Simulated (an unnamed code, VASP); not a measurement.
# P (blue phosphorene, 2 layers, AB stacking): VASP beside the unnamed code

Aim: how closely do two programs agree when they are given the same cell, functional and k mesh? Of the first pair: The structure shown is the start of the unnamed-code relaxation below; VASP solves that cell, so the two are compared at the walk's first step.

Main program and level: unnamed code; plane waves, with VASP 6.6.1 beside it; PBE with D3(BJ).

## 1. Starting point

The cell holds 4 atoms: 4 P. Cell: a = 3.280 Å, b = 3.280 Å, c = 21.780 Å, α = 90.0°, β = 90.0°, γ = 120.0°. Vacuum lies along c.

## 2. The unnamed code: relaxation, PBE with D3(BJ)

The unnamed code runs on its default PAW (the set named soft_2) files.

The two programs are compared at the cell with which this relaxation starts, whose forces are those of its first step.

Contents of input.yaml:

```yaml
crystal:
  lattice:
    - [3.28, 0.0, 0.0]
    - [-1.64, 2.8405633244, 0.0]
    - [0.0, 0.0, 21.78]
  atoms:
    - { symbol: P, position: [0.6666666667, 0.3333333333, 0.3673094582] }
    - { symbol: P, position: [0.3333333333, 0.6666666667, 0.4242424242] }
    - { symbol: P, position: [0.0, 0.0, 0.5757575758] }
    - { symbol: P, position: [0.6666666667, 0.3333333333, 0.6326905418] }
kpoints:
  mp_grid: { grid: [12, 12, 1] }
hamiltonian:
  xc: pbe
  dispersion: d3bj
scf:
  occupations: { method: fermi_dirac, width: 0.05 }
  convergence: { dr2_threshold: 1.0e-08 }
efield:
  axis: 3
  dipole_correction: true
  ramp_position: 0.97
  ramp_width: 0.04
relax:
  f_tol: 0.01
  cell: { fix: [c, alpha, beta] }
output:
  write_potential: true
  write_density: true
  volumetric_format: npy
```

Started as:

```console
$ dft run input.yaml --threads 4 --pin off --max-ram 8192MiB --backend cpu --events-out ev --progress --plain --runs-dir out
```

Numbers of over 12 decimals in the logs are rounded to 6 here.

What it wrote:

```text
Warning: relax.cell: scf.convergence.dr2_threshold = 1e-8 eV is looser than the 4e-10 eV advised for a relaxation that steers and ends on the stress (1e-10 eV for each atom of the cell: 4). What an SCF threshold leaves in a stress goes as its square root, and in the free energy as the threshold itself, and one threshold admits the most on a small cell: [figures from the program's tests cut] Set scf.convergence.dr2_threshold to 4e-10 eV or tighter. The threshold is an SCF's pass mark: one that does not reach it within its budget of iterations ends unconverged, or closes short of it on a stop that the run arms, and scf.convergence.dr2_threshold's page says what that costs each kind of run
Engine: dft, aarch64-unknown-linux-gnu
Pseudopotentials: kind: paw
Pseudopotential: P, paw, valence charge 5, recommended cutoff 420 eV (normal), P.paw
Functional definition: PBE
  parameter kappa = 0.804
  parameter beta = 0.066725
  exchange = pbe_x(kappa = kappa, mu = beta*pi^2/3)
  correlation = pbe_c(beta = beta)
Crystal: 4 atoms, lattice volume = 202.925 Å³
Basis set: ecut = 420 eV, 4045 PW (Γ), exchange–correlation on 48×48×300 points (8 copies of the dense FFT grid, shifted against one another)
Bands: 14, of which v1, the nominal top of the filled ones, is band 10 counted from 1 (9 counted from 0)
Symmetry: 6 space group operations
k-points: 19 of 144 (time reversal used)
Non-local potential: P, projectors of the file, l = 0: 2, l = 1: 2, l = 2: 2
PAW form: soft (Blöchl's): semilocal exchange-correlation on the pseudo side does not see the compensation charge
PAW one-centre angular grid: P, 110 points (default); XC on 64 Gauss nodes
Initial density: superposition of atomic densities (neutral atoms: chi_scale 0, normalization atom), corrected by the library's trained network
Initial wavefunctions: pseudopotential atomic-orbital guess
Functional: x = pbe(κ = 0.804, μ = 0.219515), c = pbe(β = 0.066725)
SCF iter   1: F=—  HF=-3023.642633 eV  |F-HF|=—  |Δ(HF+E_count)|=         —  Δρ=1.46e-3  dr2=2.45e-2  ethr=1.77e-3  p=-0.000 e·Å  D=-7.38e-5 V/Å  ΔV_dip=0.00 eV  dr2_dipole=1.55e-8  V_vac-E_F(+/−)=4.81/4.81 eV  ⟨swp⟩=9.7  Hψ=2354  notcnv=0
efield: sawtooth ramp at fractional position 0.9700 (set: `efield.ramp_position`, or a place that a band, a saddle search or an elastic batch's reference lends), width 0.0400; the density the first Hamiltonian is built on has a dipole p = -0.000 e·Å; the dipole correction subtracts the counter field D = -7.38e-5 V/Å, which shifts the + side's vacuum level by +0.00 eV against the − side's; the planar-averaged density in the ramp window peaks in size at 4.6e-6 e/Å³
preconditioner: auto → none  [insulator: Δε(μ)=1.126 eV  Ē_g=8.757 eV  σ=0.050 eV  W_gap=1.00  n_scr=12 (ndim 8)  ℏωp=11.7 eV  f_vac=0.548  D(μ)=0.00/eV (n_scr^D=0)  ε∞_Penn≈2.8]
SCF iter   2: F=—  HF=-3023.657249 eV  |F-HF|=—  |Δ(HF+E_count)|=   1.46e-2  Δρ=2.79e-3  dr2=1.30e-1  ethr=1.23e-4  p=0.000 e·Å  D=9.45e-6 V/Å  ΔV_dip=-0.00 eV  dr2_dipole=2.50e-8  V_vac-E_F(+/−)=5.16/5.16 eV  ⟨swp⟩=4.1  Hψ=748  notcnv=0
SCF iter   3: F=—  HF=-3023.640374 eV  |F-HF|=—  |Δ(HF+E_count)|=   1.69e-2  Δρ=6.05e-4  dr2=2.28e-3  ethr=1.23e-4  p=-0.000 e·Å  D=-2.37e-5 V/Å  ΔV_dip=0.00 eV  dr2_dipole=4.71e-9  V_vac-E_F(+/−)=4.96/4.95 eV  ⟨swp⟩=3.0  Hψ=501  notcnv=0
SCF iter   4: F=—  HF=-3023.640317 eV  |F-HF|=—  |Δ(HF+E_count)|=   5.67e-5  Δρ=1.60e-4  dr2=3.58e-5  ethr=1.14e-5  p=0.000 e·Å  D=2.67e-5 V/Å  ΔV_dip=-0.00 eV  dr2_dipole=2.80e-8  V_vac-E_F(+/−)=4.99/4.99 eV  ⟨swp⟩=2.4  Hψ=395  notcnv=0
SCF iter   5: F=—  HF=-3023.640346 eV  |F-HF|=—  |Δ(HF+E_count)|=   2.92e-5  Δρ=5.96e-5  dr2=4.66e-6  ethr=1.79e-7  p=-0.000 e·Å  D=-1.04e-4 V/Å  ΔV_dip=0.00 eV  dr2_dipole=4.01e-7  V_vac-E_F(+/−)=5.00/4.99 eV  ⟨swp⟩=2.2  Hψ=469  notcnv=0
SCF iter   6: F=—  HF=-3023.640332 eV  |F-HF|=—  |Δ(HF+E_count)|=   1.38e-5  Δρ=4.03e-5  dr2=3.06e-5  ethr=2.33e-8  p=0.001 e·Å  D=6.05e-4 V/Å  ΔV_dip=-0.01 eV  dr2_dipole=1.40e-5  V_vac-E_F(+/−)=4.99/5.00 eV  ⟨swp⟩=3.1  Hψ=534  notcnv=0  recentre
SCF iter   7: F=—  HF=-3023.640327 eV  |F-HF|=—  |Δ(HF+E_count)|=   5.08e-6  Δρ=1.07e-5  dr2=6.24e-7  ethr=2.33e-8  p=-0.000 e·Å  D=-6.95e-5 V/Å  ΔV_dip=0.00 eV  dr2_dipole=1.87e-7  V_vac-E_F(+/−)=5.00/4.99 eV  ⟨swp⟩=2.3  Hψ=378  notcnv=0
SCF iter   8: F=—  HF=-3023.640327 eV  |F-HF|=—  |Δ(HF+E_count)|=   4.27e-8  Δρ=3.97e-6  dr2=3.82e-8  ethr=3.12e-9  p=0.000 e·Å  D=2.68e-6 V/Å  ΔV_dip=-0.00 eV  dr2_dipole=1.84e-10  V_vac-E_F(+/−)=4.99/4.99 eV  ⟨swp⟩=2.7  Hψ=465  notcnv=0
[...]
Crystal: 4 atoms, lattice volume = 200.160 Å³
iter 1 solved again at ethr=1.73e-6 eV; its pass at ethr=3.10e-3 eV (dr2=3.46e-4 eV) is discarded
SCF iter   1: F=—  HF=-3023.645342 eV  |F-HF|=—  |Δ(HF+E_count)|=         —  Δρ=5.50e-4  dr2=3.63e-4  ethr=1.73e-6  p=-0.000 e·Å  D=-5.72e-6 V/Å  ΔV_dip=0.00 eV  dr2_dipole=8.71e-10  V_vac-E_F(+/−)=5.00/5.00 eV  ⟨swp⟩=3.4  Hψ=2434  notcnv=0
[...]
Initial wavefunctions: pseudopotential atomic-orbital guess (no wavefunctions were taken with the density)
iter 1 solved again at ethr=9.16e-7 eV; its pass at ethr=3.10e-3 eV (dr2=1.83e-4 eV) is discarded
SCF iter   1: F=—  HF=-3023.645196 eV  |F-HF|=—  |Δ(HF+E_count)|=         —  Δρ=6.24e-6  dr2=9.89e-9  ethr=9.16e-7  p=-0.000 e·Å  D=-1.35e-6 V/Å  ΔV_dip=0.00 eV  dr2_dipole=5.89e-11  V_vac-E_F(+/−)=5.01/5.01 eV  ⟨swp⟩=3.8  Hψ=3249  notcnv=0
efield: sawtooth ramp at fractional position 0.9700 (set: `efield.ramp_position`, or a place that a band, a saddle search or an elastic batch's reference lends), width 0.0400; the density the first Hamiltonian is built on has a dipole p = -0.000 e·Å; the dipole correction subtracts the counter field D = -1.35e-6 V/Å, which shifts the + side's vacuum level by +0.00 eV against the − side's; the planar-averaged density in the ramp window peaks in size at 8.4e-8 e/Å³
eigensolver tolerance schedule: the retry pair's looser diagonalisation over-reported the residual by 18511.87 of it (diagonalisation noise at an unbounded share of the residual, at the tolerance the schedule requests for it); recorded, not acted on — ethr = c·dr2/N_el stays at c = 1.0e-1
preconditioner: auto → none  [insulator: Δε(μ)=1.208 eV  Ē_g=8.812 eV  σ=0.050 eV  W_gap=1.00  n_scr=12 (ndim 8)  ℏωp=11.7 eV  f_vac=0.541  D(μ)=0.00/eV (n_scr^D=0)  ε∞_Penn≈2.8]
SCF iter   2: F=—  HF=-3023.645169 eV  |F-HF|=—  |Δ(HF+E_count)|=   2.70e-5  Δρ=3.26e-6  dr2=1.46e-8  ethr=4.95e-11  p=0.000 e·Å  D=3.81e-6 V/Å  ΔV_dip=-0.00 eV  dr2_dipole=5.14e-10  V_vac-E_F(+/−)=5.01/5.01 eV  ⟨swp⟩=15.2  Hψ=2777  notcnv=0
SCF iter   3: F=—  HF=-3023.645169 eV  |F-HF|=—  |Δ(HF+E_count)|=   1.28e-8  Δρ=2.39e-6  dr2=2.71e-8  ethr=4.95e-11  p=-0.000 e·Å  D=-6.50e-6 V/Å  ΔV_dip=0.00 eV  dr2_dipole=1.60e-9  V_vac-E_F(+/−)=5.01/5.01 eV  ⟨swp⟩=2.2  Hψ=386  notcnv=0
SCF iter   4: F=-3023.645169 eV  HF=-3023.645169 eV  |F-HF|=6.24e-10  |Δ(HF+E_count)|=   5.57e-9  Δρ=2.45e-7  dr2=5.20e-10  ethr=4.95e-11  p=0.000 e·Å  D=2.39e-6 V/Å  ΔV_dip=-0.00 eV  dr2_dipole=1.94e-10  V_vac-E_F(+/−)=5.01/5.01 eV  ⟨swp⟩=7.7  Hψ=1862  notcnv=0
SCF 5 converged in 4 iterations: F = -3023.645169 eV  dr2 = 5.20e-10
  greatest PAW one-centre occupation: 0.819 electrons in one spin orbital (limit 2), on the P atom at site 2 (counted from 0), in its partial waves of l = 0
relax step   5: F+E_penalty+E_count = -3023.64516884 eV  Δ(F+E_penalty+E_count) = +1.214e-4 eV  max|allowed force component| = 1.114e-3 eV/Å  Δτ_max = 0.0000 Å  P = -0.016 GPa  Ω = 200.160 Å³  fix = [c, alpha, beta]  reactions: c -0.008 GPa  stress off target by 2.02e-2 GPa on what of the cell is left free  SCF on the basis re-selected at this cell (its energy is not comparable with the rows above)  (4 SCF iters)
basis re-selected at this cell: Δ(F+E_penalty+E_count) = +1.214e-4 eV, ΔP = -0.002 GPa vs the last step (what re-selecting the basis moved, of the pressure what is left beyond the Pulay correction that the steps carried, after the strain that the cell walked since its last selection, with what the two solves' SCF thresholds leave and, on support functions, any second-order correction that the steps lacked; it is no m [...]
SCF converged after 4 iterations
Free energy (F): -3023.645169 eV
Harris-Foulkes:  -3023.645169 eV  (|F-HF|=6.24e-10)
Internal energy: -3023.645167 eV  (E = F + TS)
E sigma→0 (E₀):  -3023.645168 eV
Entropy (-TS):   -0.000002 eV (-0.000 meV/atom)
Fermi energy:    -0.269452 eV
Dipole field:    D = -0.000016 V/Å  (p = -0.000018 e·Å, saw-weighted, corrected)
Work function:   Φ+ = 5.0059 eV   Φ− = 5.0055 eV
Levels:          The Fermi level and band energies are counted from a zero that moves with the ramp; work functions are not
--- Per-component energies (eV) ---
  E_band       = -133.739648
  E_kinetic    = 278.814300
  E_local      = -5712.360302  (includes V_loc(G=0)·N_el)
  E_nonlocal   = 136.133068
  E_hartree    = 2717.341530
  E_xc         = -244.338740
  E_vxc        = -240.829668  (∫ρ·V_xc dr)
  E_paw        = -2277.387566  (= ΣΔE_a)
  E_vpaw       = -30.179680  (= ΣTr[D̂ρ^β])
  E_aug_tail   = 0.000013  (compensation charges beyond the density's cutoff)
  E_efield     = 0.000000  (sawtooth field / dipole correction)
  E_vefield    = 0.000071  (∫n·V_field dr)
  E_ewald      = 2079.215080
  E_disp       = -1.062550  (pairwise vdW)
  E_smearing   = -0.000002  (= −TS)
  E_closure    = -0.000000  (closes the sum)
  Σ components = -3023.645169   (vs F -3023.645169, Δ=0.00e0)
--- Forces (eV/Å), atoms counted from 1 ---
  atom   1  P      0.00000000    -0.00000000     0.00110016
  atom   2  P      0.00000000     0.00000000    -0.00111290
  atom   3  P      0.00000000    -0.00000000     0.00111159
  atom   4  P      0.00000000     0.00000000    -0.00109548
  max |Σ_I F_I| component: 3.37e-6 eV/Å
--- Stress (GPa, compression-positive) ---
       -0.020244       0.000000       0.000000
        0.000000      -0.020244      -0.000000
        0.000000      -0.000000      -0.007836
  P = ⅓ Tr σ = -0.0161 GPa (-0.161 kbar)
--- Band table (eV; the first three rows and the last of 19) ---
  k-point 0: bands = [... 6 lower, -1.5164, -1.5126, -1.5126, -1.0378, 2.4699, 2.4699, 2.4770, 2.5607]
  k-point 1: bands = [... 6 lower, -2.3681, -1.7816, -1.7584, -0.9859, 2.1649, 2.2596, 2.7910, 2.8940]
  k-point 2: bands = [... 6 lower, -2.3370, -2.3015, -2.2661, -0.9068, 1.5108, 1.5641, 3.4185, 3.5593]
  k-point 18: bands = [... 6 lower, -3.2986, -3.2691, -3.2691, -3.1046, 0.6798, 0.6798, 3.3860, 4.0755]
--- Relaxed structure (4 steps of the walk, 4 accepted, 1 SCFs on fresh bases) ---
  F+E_penalty+E_count = -3023.64516884 eV   max|allowed force component| = 1.114e-3 eV/Å   (the final SCF, on the basis selected at the relaxed cell)
  cell:  # Å, volume = 200.1596 Å³
    - [3.257571, 0, 0]
    - [-1.628786, 2.821140, 0]
    - [0, 0, 21.78]
  atoms:
    - { symbol: P, position: [0.666667, 0.333333, 0.366439] }
    - { symbol: P, position: [0.333333, 0.666667, 0.423508] }
    - { symbol: P, position: [-2.250410634866379e-17, -1.850371707600888e-17, 0.576492] }
    - { symbol: P, position: [0.666667, 0.333333, 0.633561] }
```

Run time: 6 s. Hardware: 4 threads of Arm Neoverse V2, shared host; peak memory 0.44 GiB.

## 3. VASP: single point, PBE with D3(BJ), start cell, pair 1

The same cell, functional, mesh and smearing now go to VASP, with its own data sets.

Lines of VASP's logs that name or quote its potential files are left out.

Contents of INCAR:

```
SYSTEM = P
PREC = Accurate
ENCUT = 400
EDIFF = 1E-06
NELM = 120
ISMEAR = -1
SIGMA = 0.05
LREAL = .FALSE.
ALGO = Normal
GGA = PE
IVDW = 12
NBANDS = 16
LORBIT = 11
LWAVE = .FALSE.
LCHARG = .FALSE.
ISIF = 2
LDIPOL = .TRUE.
IDIPOL = 3
DIPOL = 0.5 0.5 0.5
LVHAR = .TRUE.
LASPH = .TRUE.
GGA_COMPAT = .FALSE.
EFERMI = MIDGAP
NELMDL = -8
```

Contents of POSCAR:

```
P
1.0
    3.2800000000      0.0000000000      0.0000000000
   -1.6400000000      2.8405630000      0.0000000000
    0.0000000000      0.0000000000     21.7800000000
P
4
Direct
    0.6666666080      0.3333332160      0.3673094582
    0.3333333920      0.6666667840      0.4242424242
    0.0000000000      0.0000000000      0.5757575758
    0.6666666080      0.3333332160      0.6326905418
```

Contents of KPOINTS:

```
Automatic mesh
0
Gamma
12 12 1
0 0 0
```

The projector-augmented-wave data sets are P (PBE family, release 64).

Started as:

```console
$ mpirun -np 1 vasp_std
```

What it wrote:

```text
[banner, memory and clock lines left out]
running    1 mpi-ranks, on    1 nodes
 distrk:  each k-point on    1 cores,    1 groups
 distr:  one band on    1 cores,    1 groups

 POSCAR found type information on POSCAR P
 POSCAR found :  1 types and       4 ions
 LDA part: xc-table for (Slater+PW92), standard interpolation
 POSCAR, INCAR and KPOINTS ok, starting setup
 FFT: planning ... GRIDC
 FFT: planning ... GRID_SOFT
 FFT: planning ... GRID
 WAVECAR not read
 entering main loop
       N       E                     dE             d eps       ncg     rms          rms(c)
DAV:   1     0.105244001949E+03    0.10524E+03   -0.62274E+03   608   0.765E+02
DAV:   2    -0.117965853821E+02   -0.11704E+03   -0.11110E+03   864   0.155E+02
DAV:   3    -0.213861865107E+02   -0.95896E+01   -0.95395E+01   848   0.525E+01
DAV:   4    -0.215802931964E+02   -0.19411E+00   -0.19377E+00   888   0.883E+00
DAV:   5    -0.215852309597E+02   -0.49378E-02   -0.49362E-02   952   0.127E+00
DAV:   6    -0.215853942213E+02   -0.16326E-03   -0.16326E-03   920   0.195E-01
DAV:   7    -0.215853960065E+02   -0.17852E-05   -0.17852E-05   976   0.194E-02
DAV:   8    -0.215853960571E+02   -0.50557E-07   -0.50610E-07   736   0.294E-03    0.984E+00
DAV:   9    -0.214571026990E+02    0.12829E+00   -0.75492E-02   768   0.145E+00    0.583E+00
DAV:  10    -0.214039363273E+02    0.53166E-01   -0.14570E-01   800   0.206E+00    0.291E-01
DAV:  11    -0.214047070959E+02   -0.77077E-03   -0.13139E-02   736   0.686E-01    0.144E-01
DAV:  12    -0.214047913950E+02   -0.84299E-04   -0.49408E-04  1000   0.131E-01    0.104E-01
DAV:  13    -0.214048584283E+02   -0.67033E-04   -0.23301E-04   720   0.824E-02    0.697E-02
DAV:  14    -0.214048765764E+02   -0.18148E-04   -0.39631E-05   824   0.399E-02    0.146E-02
DAV:  15    -0.214049010488E+02   -0.24472E-04   -0.38222E-06   656   0.999E-03    0.128E-02
DAV:  16    -0.214049352508E+02   -0.34202E-04   -0.15260E-05   720   0.167E-02    0.962E-03
DAV:  17    -0.214049460961E+02   -0.10845E-04   -0.91127E-07   656   0.432E-03    0.161E-03
DAV:  18    -0.214049605194E+02   -0.14423E-04   -0.32144E-06   528   0.537E-03    0.508E-03
DAV:  19    -0.214049616295E+02   -0.11101E-05   -0.18508E-07   584   0.182E-03    0.140E-03
DAV:  20    -0.214049638535E+02   -0.22240E-05   -0.41002E-08   512   0.906E-04    0.592E-04
DAV:  21    -0.214049678494E+02   -0.39959E-05   -0.12100E-07   576   0.109E-03    0.830E-04
DAV:  22    -0.214049713078E+02   -0.34584E-05   -0.83373E-08   528   0.922E-04    0.490E-04
DAV:  23    -0.214049719010E+02   -0.59320E-06   -0.83205E-09   456   0.367E-04
   1 F= -.22457761E+02 E0= -.22457760E+02  d E =-.222358E-05
```

Hardware: 1 MPI rank of Intel Xeon 6975P-C (Granite Rapids), shared host.

(Part 1 of 2 ends here.)

[Lines on the potential files, build, host, timing and source positions are cut from VASP's logs without a mark.]

[Logs are printed without paths, hosts, clocks, repeated set-up lines and the standing remarks that a program may print on its own settings, such as how far it seeks lower states.]

[Hosts, paths, dates, database ids (printed as entryN), source tags and the programs' standing remarks are cut or masked in the printed files.]

[VASP runs that did not converge can be left out without a line of their own.]
